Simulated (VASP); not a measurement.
Level of theory: r2SCAN meta-GGA, VASP's PBE PAW potentials (set 64) (plane waves; VASP 6.6.1).

Gaps are without spin-orbit coupling.

Question: Order these relaxed crystals by band gap, smallest first: Al2O3, Pnnm (58) (a low-density polymorph, not corundum); BaAlSiH, P3m1 (156); SrCuSeF, P4/nmm (129); Rb2PdSe2, Immm (71).

Answer: BaAlSiH, P3m1 (156) (0.97 eV), Rb2PdSe2, Immm (71) (1.13 eV), SrCuSeF, P4/nmm (129) (1.76 eV), Al2O3, Pnnm (58) (4.10 eV)
